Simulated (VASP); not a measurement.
These are RPBE GGA, VASP's PBE PAW potentials (set 64) (plane waves; VASP) values and carry that method's errors.

VASP ran on this input.

**INCAR**
```
! general
SYSTEM   =  Ir
PREC     =  Accurate
ENCUT    =  400
LREAL    =  .FALSE.   ! projection in real space or not
LASPH    =  .TRUE.

! electronic loop
EDIFF    =  1E-6
NELM     =  100   ! most electronic steps
ALGO     =  Normal
LMAXMIX  =  6   ! l cut-off of mixed one-centre charges

! smearing
ISMEAR   =  1   ! Methfessel-Paxton
SIGMA    =  0.1   ! width (eV)

! functional
GGA      =  RP

! ions
ISIF     =  2   ! forces and stress, cell fixed

! output
LWAVE    =  .FALSE.
LCHARG   =  .FALSE.
```

POSCAR:
```
Ir
1
    0.0000000000     1.9482140000     1.8797850000
    1.9601750000     0.0000000000     1.8797850000
    1.9601750000     1.9482140000     0.0000000000
Ir
1
Direct
  0.0000000000   0.0000000000   0.0000000000
```

### KPOINTS
```
Automatic mesh
0
Gamma
15 15 15
0 0 0
```

POTCAR, in this order: Ir (PBE.64 set). Program: vasp_std.

Output

OUTCAR:
```
 ion  position               nearest neighbor table
   1  0.000  0.000  0.000-
  LATTYP: Found a face centered orthorhombic cell.
 ALAT       =     3.7595700000
 B/A-ratio  =     1.0364025673
 C/A-ratio  =     1.0427655290
 Subroutine PRICEL returns:
 Original cell was already a primitive cell.
 Subroutine GETGRP returns: Found  8 space group operations
The static configuration has the point symmetry D_2h.
The dynamic configuration has the point symmetry D_2h.
 Subroutine INISYM returns: Found  8 space group operations
 Subroutine IBZKPT returns following result:
 Found    512 irreducible k-points:

 Following reciprocal coordinates:
            Coordinates               Weight
  0.000000  0.000000  0.000000      1.000000
  0.066667 -0.000000 -0.000000      8.000000
  0.133333 -0.000000 -0.000000      8.000000
  0.200000  0.000000 -0.000000      8.000000
  0.266667 -0.000000 -0.000000      8.000000
  0.333333  0.000000 -0.000000      8.000000
  0.400000  0.000000 -0.000000      8.000000
  0.466667 -0.000000 -0.000000      8.000000
...
```

### OSZICAR
```
       N       E                     dE             d eps       ncg     rms          rms(c)
DAV:   1     0.319248096127E+02    0.31925E+02   -0.38542E+03  9040   0.815E+02
DAV:   2    -0.820102675504E+01   -0.40126E+02   -0.37741E+02  8272   0.181E+02
DAV:   3    -0.868706282041E+01   -0.48604E+00   -0.48540E+00 12136   0.266E+01
DAV:   4    -0.868971139375E+01   -0.26486E-02   -0.26475E-02 10568   0.139E+00
DAV:   5    -0.868972675839E+01   -0.15365E-04   -0.15364E-04 12144   0.656E-02    0.143E+01
DAV:   6    -0.825948481632E+01    0.43024E+00   -0.89937E-01  9744   0.132E+01    0.607E+00
DAV:   7    -0.817586710771E+01    0.83618E-01   -0.31084E-01 10904   0.726E+00    0.156E+00
DAV:   8    -0.817080011584E+01    0.50670E-02   -0.23150E-03  9128   0.756E-01    0.536E-01
DAV:   9    -0.817001631280E+01    0.78380E-03   -0.76813E-04 10944   0.444E-01    0.143E-02
DAV:  10    -0.817002417573E+01   -0.78629E-05   -0.43095E-06 10952   0.203E-02    0.700E-03
DAV:  11    -0.817002404786E+01    0.12787E-06   -0.11180E-07  6832   0.457E-03
   1 F= -.81700240E+01 E0= -.81699467E+01  d E =-.232121E-03
```

### OUTCAR
```
------------------------ aborting loop because EDIFF is reached ----------------------------------------
  FORCE on cell =-STRESS in cart. coord.  units (eV):
  Direction    XX          YY          ZZ          XY          YZ          ZX
  --------------------------------------------------------------------------------------
  Total        0.2285059      0.4420957      1.5605627      0.0000000      0.0000000      0.0000000
  in kB       25.4998881     49.3352386    174.1494561      0.0000000      0.0000000      0.0000000
  external PRESSURE =      82.9948609 kB  Pullay stress =       0.0000000 kB
  volume of cell :       14.36
      direct lattice vectors                 reciprocal lattice vectors
     0.000000000  1.948214000  1.879785000    -0.255079266  0.256645317  0.265987866
     1.960175000  0.000000000  1.879785000     0.255079266 -0.256645317  0.265987866
     1.960175000  1.948214000  0.000000000     0.255079266  0.256645317 -0.265987866
 POSITION                                       TOTAL-FORCE (eV/Angst)
 -----------------------------------------------------------------------------------
      0.00000      0.00000      0.00000         0.000000     -0.000000      0.000000
 -----------------------------------------------------------------------------------
    total drift:                                0.000000     -0.000000     -0.000000
  FREE ENERGIE OF THE ION-ELECTRON SYSTEM (eV)
  ---------------------------------------------------
  free  energy   TOTEN  =        -8.1700240479 eV

  energy  without entropy=       -8.1697919266  energy(sigma->0) =       -8.16994667
```
(Selected blocks of OUTCAR.)

The crystal is fcc Ir with its cell strained to face-centred orthorhombic (Fmmm). The cell was held fixed, not relaxed at this level, and its one atom sits on the lattice site. The run is one of a series of settings (GGA = RP against the base run), some of them coarse on purpose.
